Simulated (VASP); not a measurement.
Level of theory: MS2 meta-GGA, VASP's PBE PAW potentials (set 64) (plane waves; VASP).

A VASP calculation is set up with these files.

KPOINTS:
```
Automatic mesh
0
Gamma
8 8 8
0 0 0
```

### INCAR
```
LASPH = .True.   ! aspherical one-centre terms
ISMEAR = 1   ! Methfessel-Paxton
LREAL = .False.   ! projection in real space or not
SYSTEM = Cu3Au
LMIXTAU = .True.
LCHARG = .False.
NELM = 100
ENCUT = 520   ! plane-wave cut-off (eV)
ISIF = 2   ! forces and stress, cell fixed
SIGMA = 0.1
EDIFF = 1E-7   ! SCF stop (eV)
LWAVE = .False.
METAGGA = MS2
PREC = Accurate
LMAXMIX = 6   ! l cut-off of mixed one-centre charges
ALGO = Normal   ! blocked Davidson
```

File POSCAR:
```
Cu3Au
1
    3.6257546862     0.0000000000     0.0000000000
    0.0000000000     3.6257546862     0.0000000000
    0.0000000000     0.0000000000     3.6257546862
Cu Au
3 1
Direct
  0.0000000000   0.5000000000   0.5000000000
  0.5000000000   0.0000000000   0.5000000000
  0.5000000000   0.5000000000   0.0000000000
  0.0000000000   0.0000000000   0.0000000000
```

POTCAR, in this order: Cu Au (PBE.64 set). Program: vasp_std.

The resulting files:

**OSZICAR**
```
       N       E                     dE             d eps       ncg     rms          rms(c)
DAV:   1     0.334339048829E+03    0.33434E+03   -0.19486E+04  1884   0.263E+03
DAV:   2    -0.538346567679E+01   -0.33972E+03   -0.33026E+03  1820   0.436E+02
DAV:   3    -0.379907375595E+02   -0.32607E+02   -0.31216E+02  2412   0.174E+02
DAV:   4    -0.389953890591E+02   -0.10047E+01   -0.99813E+00  2674   0.344E+01
DAV:   5    -0.390055662151E+02   -0.10177E-01   -0.10172E-01  2732   0.282E+00    0.297E+01
DAV:   6    -0.985123223584E+01    0.29154E+02   -0.16349E+02  2130   0.280E+02    0.175E+01
DAV:   7    -0.137187334222E+01    0.84794E+01   -0.39614E+01  2166   0.183E+02    0.493E+00
DAV:   8    -0.143820852986E+01   -0.66335E-01   -0.22060E+00  2390   0.164E+01    0.324E+00
DAV:   9    -0.139549671347E+01    0.42712E-01   -0.10598E-01  2742   0.442E+00    0.489E-01
DAV:  10    -0.139555998107E+01   -0.63268E-04   -0.40634E-02  2116   0.279E+00    0.168E-01
DAV:  11    -0.139615081494E+01   -0.59083E-03   -0.42112E-02  2490   0.492E+00    0.551E-01
DAV:  12    -0.139448882828E+01    0.16620E-02   -0.23864E-02  2130   0.417E+00    0.563E-02
DAV:  13    -0.139463897335E+01   -0.15015E-03   -0.12552E-03  2602   0.648E-01    0.531E-02
DAV:  14    -0.139478727369E+01   -0.14830E-03   -0.57617E-04  2186   0.307E-01    0.335E-02
DAV:  15    -0.139479402307E+01   -0.67494E-05   -0.13883E-04  2594   0.167E-01    0.193E-02
DAV:  16    -0.139479162032E+01    0.24028E-05   -0.21551E-05  2240   0.112E-01    0.970E-03
DAV:  17    -0.139479616697E+01   -0.45467E-05   -0.28142E-06  2610   0.304E-02    0.277E-03
DAV:  18    -0.139479521795E+01    0.94903E-06   -0.42366E-07  1892   0.175E-02    0.105E-03
DAV:  19    -0.139479567248E+01   -0.45454E-06   -0.11207E-07  1024   0.501E-03    0.515E-04
DAV:  20    -0.139479497203E+01    0.70045E-06   -0.41016E-08   988   0.313E-03    0.264E-04
DAV:  21    -0.139479445743E+01    0.51460E-06   -0.99916E-09   966   0.280E-03    0.165E-04
DAV:  22    -0.139479465459E+01   -0.19716E-06   -0.97885E-09   954   0.191E-03    0.551E-05
DAV:  23    -0.139479468900E+01   -0.34409E-07   -0.19014E-09   952   0.481E-04
   1 F= -.13947947E+01 E0= -.13938677E+01  d E =-.278105E-02
```

File OUTCAR:
```
------------------------ aborting loop because EDIFF is reached ----------------------------------------
  FORCE on cell =-STRESS in cart. coord.  units (eV):
  Direction    XX          YY          ZZ          XY          YZ          ZX
  --------------------------------------------------------------------------------------
  Total        3.8319106      3.8319106      3.8319106      0.0000000      0.0000000      0.0000000
  in kB      128.8043986    128.8043986    128.8043986      0.0000000      0.0000000      0.0000000
  external PRESSURE =     128.8043986 kB  Pullay stress =       0.0000000 kB
  volume of cell :       47.66
      direct lattice vectors                 reciprocal lattice vectors
     3.625754686  0.000000000  0.000000000     0.275804649  0.000000000  0.000000000
     0.000000000  3.625754686  0.000000000     0.000000000  0.275804649  0.000000000
     0.000000000  0.000000000  3.625754686     0.000000000  0.000000000  0.275804649
 POSITION                                       TOTAL-FORCE (eV/Angst)
 -----------------------------------------------------------------------------------
      0.00000      1.81288      1.81288         0.000000      0.000000      0.000000
      1.81288      0.00000      1.81288         0.000000      0.000000      0.000000
      1.81288      1.81288      0.00000         0.000000      0.000000      0.000000
      0.00000      0.00000      0.00000         0.000000      0.000000      0.000000
 -----------------------------------------------------------------------------------
    total drift:                                0.000000      0.000000      0.000000
  FREE ENERGIE OF THE ION-ELECTRON SYSTEM (eV)
  ---------------------------------------------------
  free  energy   TOTEN  =        -1.3947946890 eV

  energy  without entropy=       -1.3920136373  energy(sigma->0) =       -1.39386767
```
(Selected blocks of OUTCAR.)

The compound is Cu3Au in the L1_2 structure. This cell is one point of a volume scan, at 0.94 of the reference volume.
